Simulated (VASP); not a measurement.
These are PBEsol GGA, VASP's PBE PAW potentials (set 64) (plane waves; VASP) values and carry that method's errors.

VASP ran on this input.

**KPOINTS**
```
Automatic
0
G
  13 13 13
0 0 0
```

### INCAR
```
# general
SYSTEM  = CoAl
PREC    = Accurate
ENCUT   = 500   # plane-wave cut-off (eV)
LREAL   = .FALSE.
LASPH   = .TRUE.   # aspherical one-centre terms

# electronic loop
EDIFF   = 1E-6   # SCF stop (eV)
NELM    = 100   # most electronic steps
ALGO    = Normal   # blocked Davidson
LMAXMIX = 4   # l cut-off of mixed one-centre charges

# smearing
ISMEAR  = 1
SIGMA   = 0.1

# functional
GGA     = PS

# ions
IBRION  = 2
NSW     = 40
ISIF    = 3   # ions, shape and volume
EDIFFG  = -0.02   # ionic stop
PSTRESS = 50   # kbar

# output
LWAVE   = .FALSE.
LCHARG  = .FALSE.
```

File POSCAR:
```
CoAl
1.0
  2.7995175972   0.0000000000   0.0000000000
  0.0000000000   2.7995175972   0.0000000000
  0.0000000000   0.0000000000   2.7995175972
Al Co
1 1
Cartesian
  1.3997587986   1.3997587986   1.3997587986
  0.0000000000   0.0000000000   0.0000000000
```

POTCAR, in this order: Al Co (PBE.64 set). Program: vasp_std.

Q: Estimate the energy per atom (σ→0), pressure, band gap (on the k-mesh).

A: 
energy per atom (σ→0): -6.536 eV/atom
band gap (on the k-mesh): none (metal, semimetal or under 0.01 eV)
pressure: 5.12 GPa

OSZICAR:
```
...
DAV:   7    -0.131032242030E+02    0.45421E+01   -0.33745E+01  1854   0.846E+01    0.197E+00
DAV:   8    -0.130907635939E+02    0.12461E-01   -0.24511E-01  1758   0.443E+00    0.125E+00
DAV:   9    -0.130736218288E+02    0.17142E-01   -0.48962E-02  2032   0.307E+00    0.343E-01
DAV:  10    -0.130730181103E+02    0.60372E-03   -0.14585E-03  2122   0.553E-01    0.164E-01
DAV:  11    -0.130729973401E+02    0.20770E-04   -0.34042E-05  1956   0.536E-02    0.229E-02
DAV:  12    -0.130729917597E+02    0.55804E-05   -0.22221E-05  1976   0.688E-02    0.574E-03
DAV:  13    -0.130729917341E+02    0.25628E-07   -0.34101E-07   910   0.586E-03
   1 F= -.12388278E+02 E0= -.12388131E+02  d E =-.123883E+02
```

The compound is CoAl in the CsCl type structure. It was relaxed first under an external pressure of 5 GPa. With PSTRESS set, F and E0 in the last OSZICAR line include the pressure–volume term, which the energy per atom above leaves out. The run is not spin-polarised, so no magnetic state was tried.
